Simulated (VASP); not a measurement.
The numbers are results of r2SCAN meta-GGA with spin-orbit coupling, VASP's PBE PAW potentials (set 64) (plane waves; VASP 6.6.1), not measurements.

VASP ran on this input.

**KPOINTS**
```
K-points
0
G
  6 6 3
0 0 0
```

POSCAR:
```
ZrSe2
1
    1.9054924988    -3.3004100563     0.0000000000
    1.9054924988     3.3004100563     0.0000000000
    0.0000000000     0.0000000000     6.3776779460
Zr Se
1 2
Direct
  0.0000000000   0.0000000000   0.0000000000
  0.3333330000   0.6666670000   0.2447381490
  0.6666670000   0.3333330000   0.7552618510
```

**INCAR**
```
ALGO = Normal
EDIFF = 1E-6
ENCUT = 400
GGA_COMPAT = .False.
ISMEAR = 0
LASPH = .True.
LCHARG = .False.
LMAXMIX = 4
LMIXTAU = .True.
LREAL = .False.
LSORBIT = .True.
LWAVE = .False.
MAGMOM = 0 0 0 0 0 0 0 0 0
METAGGA = R2SCAN
NELM = 100
PREC = Accurate
SIGMA = 0.05
SYSTEM = ZrSe2
```

### KPOINTS_OPT
```
k-points along high-symmetry lines
5
Line-mode
Reciprocal
  0.000000   0.000000   0.000000 ! GAMMA
  0.500000  -0.000000   0.000000 ! M

  0.500000  -0.000000   0.000000 ! M
  0.333333   0.333333   0.000000 ! K

  0.333333   0.333333   0.000000 ! K
  0.000000   0.000000   0.000000 ! GAMMA

  0.000000   0.000000   0.000000 ! GAMMA
  0.000000   0.000000   0.500000 ! A

  0.000000   0.000000   0.500000 ! A
  0.500000  -0.000000   0.500000 ! L

  0.500000  -0.000000   0.500000 ! L
  0.333333   0.333333   0.500000 ! H

  0.333333   0.333333   0.500000 ! H
  0.000000   0.000000   0.500000 ! A

  0.500000  -0.000000   0.500000 ! L
  0.500000  -0.000000   0.000000 ! M

  0.333333   0.333333   0.500000 ! H
  0.333333   0.333333   0.000000 ! K
```

POTCAR, in this order: Zr_sv Se (PBE.64 set). Program: vasp_ncl.

What VASP printed:

File OUTCAR:
```
 ion  position               nearest neighbor table
   1  0.000  0.000  0.000-   2 2.70   3 2.70   3 2.70   2 2.70   3 2.70   2 2.70
   2  0.333  0.667  0.245-   1 2.70   1 2.70   1 2.70
   3  0.667  0.333  0.755-   1 2.70   1 2.70   1 2.70
  LATTYP: Found a hexagonal cell.
 ALAT       =     3.8109852011
 C/A-ratio  =     1.6734984812
 Subroutine PRICEL returns:
 Original cell was already a primitive cell.
 Subroutine GETGRP returns: Found 12 space group operations
The static configuration has the point symmetry D_3d.
The dynamic configuration has the point symmetry D_3d.
The overall configuration has the point symmetry D_3d.
 Subroutine INISYM returns: Found 12 space group operations
 Subroutine IBZKPT returns following result:
 Found     17 irreducible k-points:

 Following reciprocal coordinates:
            Coordinates               Weight
  0.000000  0.000000  0.000000      1.000000
  0.166667 -0.000000  0.000000      6.000000
  0.333333 -0.000000  0.000000      6.000000
  0.500000  0.000000  0.000000      3.000000
  0.166667  0.166667  0.000000      6.000000
  0.333333  0.166667  0.000000     12.000000
  0.333333  0.333333  0.000000      2.000000
  0.000000  0.000000  0.333333      2.000000
  0.166667 -0.000000  0.333333      6.000000
 -0.000000  0.166667  0.333333      6.000000
  0.333333 -0.000000  0.333333      6.000000
 -0.000000  0.333333  0.333333      6.000000
  0.500000  0.000000  0.333333      6.000000
  0.166667  0.166667  0.333333     12.000000
  0.333333  0.166667  0.333333     12.000000
 -0.166667  0.500000  0.333333     12.000000
  0.333333  0.333333  0.333333      4.000000
   k-points           NKPTS =     17   k-points in BZ     NKDIM =     17   number of bands    NBANDS=     32
   number of dos      NEDOS =    301   number of ions     NIONS =      3
   total plane-waves  NPLWV =  32928
   dimension x,y,z NGX =    28 NGY =   28 NGZ =   42
   dimension x,y,z NGXF=    56 NGYF=   56 NGZF=   84
   ions per type =               1   2
   PREC   = accura    normal or accurate (medium, high low for compatibility)
   ISTART =      0    job   : 0-new  1-cont  2-samecut
   ICHARG =      2    charge: 1-file 2-atom 10-const
   ISPIN  =      1    spin polarized calculation?
   LNONCOLLINEAR =      T non collinear calculations
   LSORBIT =      T    spin-orbit coupling
   INIWAV =      1    electr: 0-lowe 1-rand  2-diag
   ENCUT  =  400.0 eV  29.40 Ry    5.42 a.u.   6.21  6.21 10.40*2*pi/ulx,y,z
   NELM   =    100;   NELMIN=  2; NELMDL= -5     # of ELM steps
   EDIFF  = 0.1E-05   stopping-criterion for ELM
   LREAL  =      F    real-space projection
   NLSPLINE    = F    spline interpolate recip. space projectors
   LMAXMIX     =    4 max onsite mixed and CHGCAR
   VOSKOWN=      0    Vosko Wilk Nusair interpolation
   EDIFFG = 0.1E-04   stopping-criterion for IOM
   NSW    =      0    number of steps for IOM
   NBLOCK =      1;   KBLOCK =      1    inner block; outer block
   IBRION =     -1    ionic relax: 0-MD 1-quasi-New 2-CG
   NFREE  =      0    steps in history (QN), initial steepest desc. (CG)
   ISIF   =      2    stress and relaxation
   ISYM   =      2    0-nonsym 1-usesym 2-fastsym
   TEIN   =    0.0    initial temperature
   TEBEG  =    0.0;   TEEND  =   0.0 temperature during run
   SMASS  =  -3.00    Nose mass-parameter (am)
   PSTRESS=    0.0 pullay stress
   NELECT =      24.0000    total number of electrons
   EFERMI =   0.00;   METHOD = LEGACY
   ISMEAR =     0;   SIGMA  =   0.05  broadening in eV -4-tet -1-fermi 0-gaus
   IALGO  =     38    algorithm
   LDIAG  =      T    sub-space diagonalisation (order eigenvalues)
   IMIX   =      4    mixing-type and parameters
     AMIX     =   0.40;   BMIX     =  1.00
     AMIX_MAG =   1.60;   BMIX_MAG =  1.00
...
```

### OSZICAR
```
       N       E                     dE             d eps       ncg     rms          rms(c)
DAV:   1     0.123308105423E+03    0.12331E+03   -0.10055E+04  1112   0.114E+03
DAV:   2    -0.513927367056E+02   -0.17470E+03   -0.16828E+03  1384   0.301E+02
DAV:   3    -0.644549355904E+02   -0.13062E+02   -0.12892E+02  1672   0.702E+01
DAV:   4    -0.656297462370E+02   -0.11748E+01   -0.11703E+01  1776   0.157E+01
DAV:   5    -0.656543087772E+02   -0.24563E-01   -0.24561E-01  1480   0.196E+00    0.149E+01
DAV:   6    -0.559076860911E+02    0.97466E+01   -0.74757E+00  1480   0.209E+01    0.550E+00
DAV:   7    -0.554737003302E+02    0.43399E+00   -0.20347E+00  1256   0.985E+00    0.197E+00
DAV:   8    -0.560360059181E+02   -0.56231E+00   -0.10237E+00  1424   0.710E+00    0.148E+00
DAV:   9    -0.558783223403E+02    0.15768E+00   -0.31415E-01  1232   0.452E+00    0.767E-01
DAV:  10    -0.561972113019E+02   -0.31889E+00   -0.27878E-01  1304   0.444E+00    0.555E-01
DAV:  11    -0.561953506233E+02    0.18607E-02   -0.14549E-02  1296   0.113E+00    0.215E-01
DAV:  12    -0.562027483720E+02   -0.73977E-02   -0.66842E-03  1504   0.606E-01    0.108E-01
DAV:  13    -0.562038444157E+02   -0.10960E-02   -0.32266E-03  1264   0.544E-01    0.610E-02
DAV:  14    -0.562043765836E+02   -0.53217E-03   -0.37350E-04  1376   0.188E-01    0.304E-02
DAV:  15    -0.562047565138E+02   -0.37993E-03   -0.51504E-04  1352   0.191E-01    0.603E-03
DAV:  16    -0.562047860220E+02   -0.29508E-04   -0.29495E-05  1448   0.527E-02    0.705E-03
DAV:  17    -0.562047845600E+02    0.14620E-05   -0.41995E-06  1304   0.175E-02    0.269E-03
DAV:  18    -0.562047930626E+02   -0.85026E-05   -0.43474E-06  1232   0.185E-02    0.722E-04
DAV:  19    -0.562047921530E+02    0.90956E-06   -0.27202E-07   816   0.527E-03
   1 F= -.56204792E+02 E0= -.56204792E+02  d E =-.205538E-18  mag=    -0.0000     0.0000    -0.0000
       N       E                     dE             ncg
       N       E                     dE             ncg
       N       E                     dE             ncg
```

File OUTCAR:
```
------------------------ aborting loop because EDIFF is reached ----------------------------------------
  FORCE on cell =-STRESS in cart. coord.  units (eV):
  Direction    XX          YY          ZZ          XY          YZ          ZX
  --------------------------------------------------------------------------------------
  Total        0.0429001      0.0429001      0.0111947     -0.0000000     -0.0000000      0.0000000
  in kB        0.8568436      0.8568437      0.2235914     -0.0000000     -0.0000000      0.0000000
  external PRESSURE =       0.6457596 kB  Pullay stress =       0.0000000 kB
  volume of cell :       80.22
      direct lattice vectors                 reciprocal lattice vectors
     1.905492499 -3.300410056  0.000000000     0.262399354 -0.151496327  0.000000000
     1.905492499  3.300410056  0.000000000     0.262399354  0.151496327  0.000000000
     0.000000000  0.000000000  6.377677946     0.000000000  0.000000000  0.156796879
 POSITION                                       TOTAL-FORCE (eV/Angst)
 -----------------------------------------------------------------------------------
      0.00000      0.00000      0.00000         0.000000      0.000000      0.000000
      1.90549      1.10014      1.56086         0.000000     -0.000000     -0.001064
      1.90549     -1.10014      4.81682        -0.000000      0.000000      0.001064
 -----------------------------------------------------------------------------------
    total drift:                               -0.000000     -0.000000      0.000000
  FREE ENERGIE OF THE ION-ELECTRON SYSTEM (eV)
  ---------------------------------------------------
  free  energy   TOTEN  =       -56.2047921530 eV

  energy  without entropy=      -56.2047921530  energy(sigma->0) =      -56.20479215

 Ion:    1  E_soc:     -0.1343435

 Ion:    2  E_soc:     -0.0368811

 Ion:    3  E_soc:     -0.0368811
```
(Selected blocks of OUTCAR.)

### OUTCAR
```
 val. band max:        3.7190248261   @ k =   0.0000   0.0000   0.0000

 cond. band min:       4.3841854512   @ k =   0.5000   0.0000   0.3333


 Fermi energy:         4.0138909956

 k-point     1 :       0.0000    0.0000    0.0000
  band No.  band energies     occupation
      1     -47.5880      1.00000
      2     -47.5880      1.00000
      3     -26.0132      1.00000
      4     -26.0132      1.00000
      5     -24.3204      1.00000
      6     -24.3204      1.00000
      7     -24.2421      1.00000
      8     -24.2421      1.00000
      9      -9.9323      1.00000
     10      -9.9323      1.00000
     11      -8.7348      1.00000
     12      -8.7348      1.00000
     13      -0.9668      1.00000
     14      -0.9668      1.00000
     15       0.8083      1.00000
     16       0.8083      1.00000
     17       0.9398      1.00000
     18       0.9398      1.00000
     19       3.2214      1.00000
     20       3.2214      1.00000
     21       3.6603      1.00000
     22       3.6603      1.00000
     23       3.7190      1.00000
     24       3.7190      1.00000
     25       4.9789      0.00000
     26       4.9789      0.00000
     27       4.9863      0.00000
     28       4.9863      0.00000
     29       5.5488      0.00000
     30       5.5488      0.00000
     31       8.1951      0.00000
     32       8.1953      0.00000

 k-point     2 :       0.1667   -0.0000    0.0000
  band No.  band energies     occupation
      1     -47.5850      1.00000
      2     -47.5850      1.00000
      3     -26.0252      1.00000
      4     -26.0252      1.00000
      5     -24.3258      1.00000
      6     -24.3258      1.00000
      7     -24.2697      1.00000
      8     -24.2697      1.00000
      9      -9.6892      1.00000
     10      -9.6892      1.00000
     11      -8.7555      1.00000
     12      -8.7555      1.00000
     13      -0.6039      1.00000
     14      -0.6039      1.00000
     15       0.5391      1.00000
     16       0.5391      1.00000
...
```

The compound is ZrSe2 in the 1T layered structure. It was relaxed first, which changed the volume by +6 %.
